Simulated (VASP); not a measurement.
# PrInBr4 (P-3m1) in VASP: relaxation of cell and atoms with PBE

Aim: the relaxation of cell and atoms of PrInBr4 with PBE.

Everything below comes from runs of VASP 6.6.1. Logs are shortened: lines on timing, memory, paths and dates and some standing lists are left out, and cuts for length are marked.

### Step 1. The cell of the first run

The structure is trigonal, space group P-3m1 (No. 164). Conventional cell: a = 4.832 Å, b = 4.832 Å, c = 10.224 Å, α = 90.00°, β = 90.00°, γ = 120.00°. Within 3.9 Å of Pr (site symmetry -3m) lie 8 Br at 2.93 to 3.36 Å. Within 2.3 Å of In (site symmetry -3m) lie 2 Br at 1.75 Å. Within 3.9 Å of Br (site symmetry 3m) lie 3 Pr at 2.93 Å and 6 Br at 3.30 to 3.73 Å. Br (site symmetry 3m) has 1 In at 1.75 Å within 2.3 Å.

The cell was built from a structure type or drawn by symmetry, and may not be a known phase.

### Step 2. Relaxation of cell and atoms, PBE

Contents of INCAR:

```
ALGO = Normal
EDIFF = 1E-7
EDIFFG = -0.08
ENCUT = 500
GGA = PE
GGA_COMPAT = F
IBRION = 2
ISIF = 3
ISMEAR = 0
LASPH = T
LCHARG = F
LMAXMIX = 6
LREAL = F
LWAVE = F
NELM = 200
NELMIN = 4
NSW = 36
PREC = Accurate
SIGMA = 0.15
```

Contents of KPOINTS:

```
k-points
0
Gamma
  3 3 2
```

Contents of POSCAR:

```
PrInBr4
1.0
    4.8316640100      0.0000000000      0.0000000000
   -2.4158320000      4.1843437700      0.0000000000
    0.0000000000      0.0000000000     10.2235913000
Pr In Br
1 1 4
Direct
    0.0000000000      0.0000000000      0.0000000000
    0.0000000000      0.0000000000      0.5000000000
    0.3333333300      0.6666666700      0.0864085500
    0.6666666700      0.3333333300      0.9135914500
    0.0000000000      0.0000000000      0.6713483500
    0.0000000000      0.0000000000      0.3286516500
```

Potentials or basis: VASP PAW PBE potentials, release 64 (Pr_3, In_d, Br), 4f in core.

Launch:

```sh
$ cat potpaw_PBE.64/Pr_3/POTCAR potpaw_PBE.64/In_d/POTCAR potpaw_PBE.64/Br/POTCAR > POTCAR
$ mpirun -np 1 vasp_std > vasp.out
```

OUTCAR:

```text
EDIFF = 1E-7
   EDIFFG = -0.08
   ENCUT = 500
   GGA = PE
   IBRION = 2
   ISIF = 3
   ISMEAR = 0
   LASPH = T
   LREAL = F
   NELM = 200
   NELMIN = 4
   NSW = 36
   PREC = Accurate

 ion  position               nearest neighbor table
   1  0.000  0.000  0.000-   3 2.93   4 2.93   3 2.93   4 2.93   4 2.93   3 2.93   5 3.36   6 3.36

   2  0.000  0.000  0.500-   5 1.75   6 1.75
   3  0.333  0.667  0.086-   1 2.93   1 2.93   1 2.93
   4  0.667  0.333  0.914-   1 2.93   1 2.93   1 2.93
   5  0.000  0.000  0.671-   2 1.75   1 3.36
   6  0.000  0.000  0.329-   2 1.75   1 3.36

  LATTYP: Found a hexagonal cell.
 ALAT       =     4.8316640100
 C/A-ratio  =     2.1159565895

  Lattice vectors:

 A1 = (   4.8316640100,   0.0000000000,   0.0000000000)
 A2 = (  -2.4158320000,   4.1843437700,   0.0000000000)
 A3 = (   0.0000000000,   0.0000000000,  10.2235913000)

Analysis of symmetry for initial positions (statically):
=====================================================================
 Subroutine PRICEL returns:
 Original cell was already a primitive cell.

 Routine SETGRP: Setting up the symmetry group for a
 hexagonal supercell.

 Subroutine GETGRP returns: Found 12 space group operations
 (whereof 12 operations were pure point group operations)
 out of a pool of 24 trial point group operations.

The static configuration has the point symmetry D_3d.

Analysis of symmetry for dynamics (positions and initial velocities):
=====================================================================
 Subroutine PRICEL returns:
 Original cell was already a primitive cell.

 Routine SETGRP: Setting up the symmetry group for a
 hexagonal supercell.

 Subroutine GETGRP returns: Found 12 space group operations
 (whereof 12 operations were pure point group operations)
 out of a pool of 24 trial point group operations.

The dynamic configuration has the point symmetry D_3d.

 Subroutine INISYM returns: Found 12 space group operations
 (whereof 12 operations are pure point group operations),
 and found     1 'primitive' translations

----------------------------------------------------------------------------------------

                                     Primitive cell

  volume of cell :     206.6939

  direct lattice vectors                    reciprocal lattice vectors
     4.831664010  0.000000000  0.000000000     0.206968034  0.119493050  0.000000000
    -2.415832000  4.184343770  0.000000000     0.000000000  0.238986100  0.000000000
     0.000000000  0.000000000 10.223591300     0.000000000  0.000000000  0.097812987

  length of vectors
     4.831664010  4.831664003 10.223591300     0.238986100  0.238986100  0.097812987

  position of ions in fractional coordinates (direct lattice)
     0.000000000  0.000000000  0.000000000
     0.000000000  0.000000000  0.500000000
     0.333333330  0.666666670  0.086408550
     0.666666670  0.333333330  0.913591450
     0.000000000  0.000000000  0.671348350
     0.000000000  0.000000000  0.328651650

  ion indices of the primitive-cell ions
   primitive index   ion index
                 1           1
                 2           2
                 3           3
                 4           4
                 5           5
                 6           6

----------------------------------------------------------------------------------------

 KPOINTS: k-points

Automatic generation of k-mesh.
 Grid dimensions read from file:
 generate k-points for:    3    3    2

 Generating k-lattice:

  Cartesian coordinates                     Fractional coordinates (reciprocal lattice)
     0.068989345  0.039831017  0.000000000     0.333333333  0.000000000  0.000000000
     0.000000000  0.079662033  0.000000000     0.000000000  0.333333333  0.000000000
     0.000000000  0.000000000  0.048906493     0.000000000  0.000000000  0.500000000

  Length of vectors
     0.079662033  0.079662033  0.048906493

  Shift w.r.t. Gamma in fractional coordinates (k-lattice)
     0.000000000  0.000000000  0.000000000

 Subroutine IBZKPT returns following result:
 ===========================================

 Found      6 irreducible k-points:

 Following reciprocal coordinates:
            Coordinates               Weight
  0.000000  0.000000  0.000000      1.000000
  0.333333 -0.000000  0.000000      6.000000
  0.333333  0.333333  0.000000      2.000000
  0.000000  0.000000  0.500000      1.000000
  0.333333 -0.000000  0.500000      6.000000
  0.333333  0.333333  0.500000      2.000000
   k-points           NKPTS =      6   k-points in BZ     NKDIM =      6   number of bands    NBANDS=     31
   number of dos      NEDOS =    301   number of ions     NIONS =      6
   total plane-waves  NPLWV = 103680
   dimension x,y,z NGX =    36 NGY =   36 NGZ =   80
   dimension x,y,z NGXF=    72 NGYF=   72 NGZF=  160
   ions per type =               1   1   4
   NGX,Y,Z   is equivalent  to a cutoff of  12.39, 12.39, 13.01 a.u.
   NGXF,Y,Z  is equivalent  to a cutoff of  24.77, 24.77, 26.02 a.u.
 SYSTEM =  unknown system
   PREC   = accura    normal or accurate (medium, high low for compatibility)
   ISTART =      0    job   : 0-new  1-cont  2-samecut
   ICHARG =      2    charge: 1-file 2-atom 10-const
   ISPIN  =      1    spin polarized calculation?
   LNONCOLLINEAR =      F non collinear calculations
   LSORBIT =      F    spin-orbit coupling
   LASPH  =      T    aspherical Exc in radial PAW
   ENCUT  =  500.0 eV  36.75 Ry    6.06 a.u.   8.81  8.81 18.64*2*pi/ulx,y,z
   NELM   =    200;   NELMIN=  4; NELMDL= -5     # of ELM steps
   EDIFF  = 0.1E-06   stopping-criterion for ELM
   LREAL  =      F    real-space projection
   EDIFFG = -.8E-01   stopping-criterion for IOM
   NSW    =     36    number of steps for IOM
   IBRION =      2    ionic relax: 0-MD 1-quasi-New 2-CG
   NFREE  =      1    steps in history (QN), initial steepest desc. (CG)
   ISIF   =      3    stress and relaxation
   ISYM   =      2    0-nonsym 1-usesym 2-fastsym
   POTIM  = 0.5000    time-step for ionic-motion
   TEBEG  =    0.0;   TEEND  =   0.0 temperature during run
   PSTRESS=    0.0 pullay stress
   NELECT =      52.0000    total number of electrons
   NUPDOWN=      -1.0000    fix difference up-down
   EMIN   =  10.00;   EMAX   =-10.00  energy-range for DOS
   EFERMI =   0.00;   METHOD = LEGACY
   ISMEAR =     0;   SIGMA  =   0.15  broadening in eV -4-tet -1-fermi 0-gaus
   EFERMI_NEDOS =   21; number of points for ismear=-14 and -15
   IALGO  =     38    algorithm
   IMIX   =      4    mixing-type and parameters
     AMIX     =   0.40;   BMIX     =  1.00
     AMIX_MAG =   1.60;   BMIX_MAG =  1.00
  volume/ion in A,a.u.               =      34.45       232.47
  Fermi-wavevector in a.u.,A,eV,Ry     =   1.033475  1.952985 14.531990  1.068071
  Thomas-Fermi vector in A             =   2.167724
   LORBIT       =      0    0 simple, 1 ext, 2 COOP (PROOUT), +10 PAW based schemes
   GGA     = PE    functional components
   LHFCALC =     F    Hartree Fock is set to
   AEXX    =    0.0000 exact exchange contribution
   IVDW    =     0    specifies the selected vdW correction
   LEPSILON=     F    determine dielectric tensor
   LRPA    =     F    only Hartree local field effects (RPA)
 conjugate gradient relaxation of ions
 non-spin polarized calculation
 Gauss-broadening in eV      SIGMA  =   0.15
  energy-cutoff  :      500.00
  volume of cell :      206.69
 maximum number of plane-waves:      5255
 NGX is ok and might be reduce to    36
   NGX = 17   NGY = 17   NGZ = 37

--------------------------------------- Ionic step        1  -------------------------------------------

 number of electron      51.9999997 magnetization

 Free energy of the ion-electron system (eV)
  ---------------------------------------------------
  ext. energy  EPLUGINS =         0.00000000
  ---------------------------------------------------
  free energy    TOTEN  =        -0.47085452 eV

  energy without entropy =       -0.42648603  energy(sigma->0) =       -0.44867027

------------------------ aborting loop because EDIFF is reached ----------------------------------------

  FORCE on cell =-STRESS in cart. coord.  units (eV):
  Direction    XX          YY          ZZ          XY          YZ          ZX
  --------------------------------------------------------------------------------------
  -------------------------------------------------------------------------------------
  Total        5.0154826      5.0154826    144.2119519      0.0000000      0.0000000      0.0000000
  in kB       38.8772685     38.8772684   1117.8519123      0.0000000      0.0000000      0.0000000
  external PRESSURE =     398.5354831 kB  Pullay stress =       0.0000000 kB
[... 101 lines left out ...]
  FREE ENERGIE OF THE ION-ELECTRON SYSTEM (eV)
  ---------------------------------------------------
  free  energy   TOTEN  =       -14.9052167109 eV

  energy  without entropy=      -14.7287354455  energy(sigma->0) =      -14.81697608

[... ionic steps 4 to 19 ...]

--------------------------------------- Ionic step       20  -------------------------------------------

 number of electron      51.9999987 magnetization

 E-fermi :   0.1445     XC(G=0):  -6.7822

 val. band max:       -0.5949276604   @ k =   0.3333   0.3333   0.5000
 cond. band min:       1.5635276044   @ k =   0.3333  -0.0000   0.5000
 fundamental gap:      2.1584552648
 Fermi energy:         0.1445314355

 k-point     1 :       0.0000    0.0000    0.0000
  band No.  band energies     occupation
      1     -36.7528      2.00000
      2     -18.6855      2.00000
      3     -18.6275      2.00000
      4     -18.6275      2.00000
      5     -14.7550      2.00000
      6     -14.5025      2.00000
[... 270 lines left out ...]
  energy  without entropy=      -21.6604893678  energy(sigma->0) =      -21.66048937

--------------------------------------- Ionic step       22  -------------------------------------------

 number of electron      51.9999990 magnetization

 Free energy of the ion-electron system (eV)
  ---------------------------------------------------
  ext. energy  EPLUGINS =         0.00000000
  ---------------------------------------------------
  free energy    TOTEN  =       -21.66951057 eV

  energy without entropy =      -21.66951057  energy(sigma->0) =      -21.66951057

 E-fermi :  -0.0654     XC(G=0):  -6.6832

 val. band max:       -0.8004578599   @ k =   0.3333   0.3333   0.5000
 cond. band min:       1.3748605867   @ k =   0.3333  -0.0000   0.5000
 fundamental gap:      2.1753184466
 Fermi energy:        -0.0654384901

 k-point     1 :       0.0000    0.0000    0.0000
  band No.  band energies     occupation
      1     -36.7840      2.00000
      2     -18.7390      2.00000
      3     -18.6540      2.00000
      4     -18.6540      2.00000
      5     -14.7855      2.00000
      6     -14.7121      2.00000
[... 226 lines left out ...]
  FREE ENERGIE OF THE ION-ELECTRON SYSTEM (eV)
  ---------------------------------------------------
  free  energy   TOTEN  =       -21.6695105702 eV

  energy  without entropy=      -21.6695105702  energy(sigma->0) =      -21.66951057

 reached required accuracy - stopping structural energy minimisation
```

It took 16 min on 1 thread of Intel Xeon 6975P-C (Granite Rapids), shared host; peak memory 0.35 GiB.

Results:

```
Free energy                           : -21.6695 eV
Relaxed volume                        : 46.80 Å³/atom
Relaxed cell                          : a = 5.246 Å, b = 5.246 Å, c = 11.783 Å, α = 90.00°, β = 90.00°, γ = 120.00°
Space group after relaxing (to 0.1 Å) : P-3m1 (No. 164)
Energy gained by relaxing             : 3533.1 meV/atom
Ionic steps                           : 22
Pressure after relaxing               : 0.1 GPa
Largest force after relaxing          : 0.049 eV/Å
Band gap on the k mesh                : 2.18 eV (least direct gap 2.24 eV)
```

Forces in eV/Å, atoms in the order of the input:
```
Pr   0.000  0.000  0.000
In   0.000  0.000  0.000
Br   0.000  0.000 -0.024
Br   0.000  0.000  0.024
Br   0.000  0.000 -0.049
Br   0.000  0.000  0.049
```

Step by step:
| step | energy change (eV) | largest force (eV/Å) | pressure (GPa) | volume (Å³) |
| --- | --- | --- | --- | --- |
| 1 | 0.0000 | 40.2086 | 39.85 | 206.69 |
| 2 | -10.7553 | 2.3308 | -5.92 | 483.09 |
| 3 | -14.4344 | 2.1700 | -3.73 | 436.25 |
| 4 | -15.7303 | 2.0372 | -2.74 | 412.28 |
| 5 | -17.4465 | 1.6315 | -1.21 | 361.64 |
| 6 | -19.2352 | 1.4788 | 0.87 | 282.49 |
| 7 | -20.1977 | 2.3641 | 3.73 | 244.18 |
| 8 | -20.0725 | 2.1161 | 6.99 | 225.75 |
| 9 | -20.2032 | 2.4489 | 4.37 | 240.04 |
| 10 | -20.2131 | 2.4420 | 4.62 | 238.31 |
| 11 | -20.8573 | 0.7239 | -0.43 | 273.80 |
| 12 | -20.8573 | 0.7382 | -0.39 | 273.32 |
| 13 | -21.0106 | 0.5805 | -0.27 | 273.68 |
| 14 | -21.1107 | 0.3866 | 0.17 | 273.87 |
| 15 | -21.1111 | 0.3900 | 0.14 | 273.87 |
| 16 | -21.1386 | 0.3315 | -0.08 | 275.65 |
| 17 | -21.1514 | 0.2602 | -0.31 | 277.90 |
| 18 | -21.1676 | 0.1845 | 0.07 | 274.13 |
| 19 | -21.1699 | 0.1811 | 0.28 | 272.13 |
| 20 | -21.1817 | 0.1137 | 0.18 | 274.43 |
| 21 | -21.1896 | 0.0164 | 0.03 | 278.26 |
| 22 | -21.1987 | 0.0491 | 0.07 | 280.79 |

Final structure:
```
CELL_PARAMETERS angstrom
5.24564 0.00000 0.00000
-2.62282 4.54285 0.00000
0.00000 0.00000 11.78279
ATOMIC_POSITIONS crystal
Pr 0.00000 0.00000 0.00000
In 0.00000 0.00000 0.50000
Br 0.33333 0.66667 0.06613
Br 0.66667 0.33333 0.93387
Br 0.00000 0.00000 0.74880
Br 0.00000 0.00000 0.25120
```

Levels at points of the mesh, in eV from the valence-band top:
| k point | band 22 | band 23 | band 24 | band 25 | band 26 | band 27 | band 28 | band 29 | band 30 | band 31 |
| --- | --- | --- | --- | --- | --- | --- | --- | --- | --- | --- |
| (0.00, 0.00, 0.00) | -0.96 | -0.96 | -0.93 | -0.59 | -0.59 | 3.33 | 3.33 | 3.76 | 3.76 | 4.66 |
| (0.00, 0.00, 0.50) | -1.01 | -1.01 | -0.55 | -0.55 | -0.19 | 3.14 | 3.14 | 3.73 | 3.99 | 3.99 |

Caveat: the k points lie up to 0.46 Å⁻¹ apart in the final cell; the electronic state changed during the relaxation; the volume moved by over 15 % at a fixed basis, so the end points are rough; spin-orbit coupling is left out, which moves the levels of the heavy elements; an odd mesh through Γ misses points on the zone boundary, where band edges can lie; the 4f electrons are frozen in the core, so they carry no moment and show no levels; the relaxation stopped at a loose force limit of 0.08 eV/Å, so its end isn't a converged minimum.
